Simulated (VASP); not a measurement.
Set up this calculation in VASP 6.6.1, as the native input.

```yaml
Task: single point
Functional: PBE
Potentials_or_basis: VASP PAW PBE potentials, release 64 (Ge_d, Pt, Se)
Cutoff: 520 eV
k_mesh: 3 × 3 × 3
Occupations: gaussian, width 0.1 eV
Spin: no spin polarisation
Dipole_correction: no
Further_INCAR_settings: ALGO = Fast; EDIFF = 1e-07; NBANDS = 68
```

The structure of Ge4Pt4Se3 (a cell with a defect) lies in POSCAR:

```
Ge4Pt4Se3
1.0
    6.0596730000     -0.0046130000      0.0028810000
   -0.0046570000      6.2779030000      0.0041630000
    0.0028700000      0.0041080000      6.0334350000
Ge Pt Se
4 4 3
Direct
    0.3868079120      0.1316200639      0.5806598848
    0.5937661897      0.8478065188      0.1039326588
    0.1511747043      0.1016865794      0.1143834556
    0.8337056709      0.9094051566      0.6447233194
    0.0245796905      0.7402939852      1.0047603632
    0.0092530997      0.2527324467      0.4666259298
    0.4932321568      0.7734245664      0.5101933197
    0.5003756874      0.2631557013      0.9844854383
    0.6168631415      0.3728885473      0.3577069252
    0.8901956600      0.3792940215      0.8591520991
    0.1209849923      0.6445289673      0.3850453793
```

The cell was built by a generator and needn't be a form met in nature.

These files were run (other wordings do the same):

INCAR

```
PREC = Accurate ; ENCUT = 520
EDIFF = 1E-7 ; ISMEAR = 0
SIGMA = 0.1 ; LREAL = False
LASPH = True ; NELM = 100
ALGO = Fast ; ISIF = 2
LWAVE = False ; LCHARG = True
GGA = PE ; LELF = True
LVHAR = True ; NBANDS = 68
```

KPOINTS

```
regular mesh
0
Gamma
  3 3 3
```

Potentials or basis: VASP PAW PBE potentials, release 64 (Ge_d, Pt, Se).

Run with:

```sh
$ cat potpaw_PBE.64/Ge_d/POTCAR potpaw_PBE.64/Pt/POTCAR potpaw_PBE.64/Se/POTCAR > POTCAR
$ mpirun -np 1 vasp_std > vasp.out
```

Results of the run:

```
Pressure               : -2.2 GPa
Largest force          : 2.301 eV/Å
Band gap on the k mesh : 0.15 eV, indirect (least direct gap 0.37 eV)
```

Caveat: spin-orbit coupling is left out, which moves the levels of the heavy elements.

Run time: 5.8 min on 1 thread of Intel(R) Xeon(R) Platinum 8259CL CPU @ 2.50GHz (Skylake/Cascade Lake), with other jobs on the host, peak memory 0.42 GiB.
